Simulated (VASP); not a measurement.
Method: PBEsol GGA, VASP's PBE PAW potentials (set 64) (plane waves; VASP 6.6.1).

The input files of a VASP run:

File KPOINTS:
```
Automatic mesh
0
Gamma
10 10 10
0 0 0
```

File POSCAR:
```
GaSb
1
    0.0000000000     2.8728136892     2.8728136892
    2.8728136892     0.0000000000     2.8728136892
    2.8728136892     2.8728136892     0.0000000000
Ga Sb
1 1
Direct
  0.0000000000   0.0000000000   0.0000000000
  0.2500000000   0.2500000000   0.2500000000
```

**INCAR**
```
NSW = 40   ! most ionic steps
LREAL = .FALSE.   ! projection in real space or not
EDIFF = 1E-7   ! SCF stop (eV)
LMAXMIX = 4
EDIFFG = -0.01
ISMEAR = 1   ! Methfessel-Paxton
LCHARG = .FALSE.
ENCUT = 480
PSTRESS = 150   ! kbar
LWAVE = .FALSE.
ISIF = 3   ! ions, shape and volume
SIGMA = 0.1   ! width (eV)
NELM = 100   ! most electronic steps
ALGO = Normal   ! blocked Davidson
GGA = PS
LASPH = .TRUE.   ! aspherical one-centre terms
IBRION = 2   ! conjugate gradients
PREC = Accurate
SYSTEM = GaSb
```

POTCAR, in this order: Ga_d Sb (PBE.64 set). Program: vasp_std.

The run wrote:

**OSZICAR**
```
       N       E                     dE             d eps       ncg     rms          rms(c)
DAV:   1     0.766035767673E+02    0.76604E+02   -0.87058E+03  1254   0.178E+03
DAV:   2    -0.224233240494E+01   -0.78846E+02   -0.76507E+02  1332   0.308E+02
DAV:   3    -0.782424168946E+01   -0.55819E+01   -0.54925E+01  1512   0.717E+01
DAV:   4    -0.792101389520E+01   -0.96772E-01   -0.96753E-01  1396   0.107E+01
DAV:   5    -0.792340991220E+01   -0.23960E-02   -0.23960E-02  1545   0.146E+00    0.399E+00
DAV:   6    -0.781404695243E+01    0.10936E+00   -0.10863E-01  1598   0.709E+00    0.241E+00
DAV:   7    -0.777088087332E+01    0.43166E-01   -0.84271E-02  1412   0.297E+00    0.435E-01
DAV:   8    -0.777115695248E+01   -0.27608E-03   -0.63803E-03  1516   0.125E+00    0.174E-01
DAV:   9    -0.777136838959E+01   -0.21144E-03   -0.59108E-04  1300   0.195E-01    0.601E-02
DAV:  10    -0.777134740539E+01    0.20984E-04   -0.24251E-05  1501   0.471E-02    0.130E-02
DAV:  11    -0.777135396853E+01   -0.65631E-05   -0.10704E-05  1377   0.234E-02    0.354E-03
DAV:  12    -0.777135405817E+01   -0.89639E-07   -0.35133E-07  1437   0.658E-03
   1 F= -.33318643E+01 E0= -.33318702E+01  d E =-.333186E+01
```

**OUTCAR**
```
------------------------ aborting loop because EDIFF is reached ----------------------------------------
  FORCE on cell =-STRESS in cart. coord.  units (eV):
  Direction    XX          YY          ZZ          XY          YZ          ZX
  --------------------------------------------------------------------------------------
  Total        4.4264152      4.4264152      4.4264152      0.0000000      0.0000000      0.0000000
  in kB      149.5582420    149.5582420    149.5582420      0.0000000      0.0000000      0.0000000
  external PRESSURE =      -0.4417580 kB  Pullay stress =     150.0000000 kB
  volume of cell :       47.42
      direct lattice vectors                 reciprocal lattice vectors
     0.000000000  2.872813689  2.872813689    -0.174045397  0.174045397  0.174045397
     2.872813689  0.000000000  2.872813689     0.174045397 -0.174045397  0.174045397
     2.872813689  2.872813689  0.000000000     0.174045397  0.174045397 -0.174045397
  FREE ENERGIE OF THE ION-ELECTRON SYSTEM (eV)
  ---------------------------------------------------
  free  energy   TOTEN  =        -7.7713540582 eV

  energy  without entropy=       -7.7713717551  energy(sigma->0) =       -7.77135996
  enthalpy is  TOTEN    =        -3.3318643140 eV   P V=        4.4394897441

 reached required accuracy - stopping structural energy minimisation
```
(Selected blocks of OUTCAR.)

The compound is GaSb in the zinc blende structure. It was relaxed first under an external pressure of 15 GPa. Real GaSb has left zinc blende for a denser, metallic phase at this pressure, so the run describes a metastable crystal, held in its structure by symmetry.
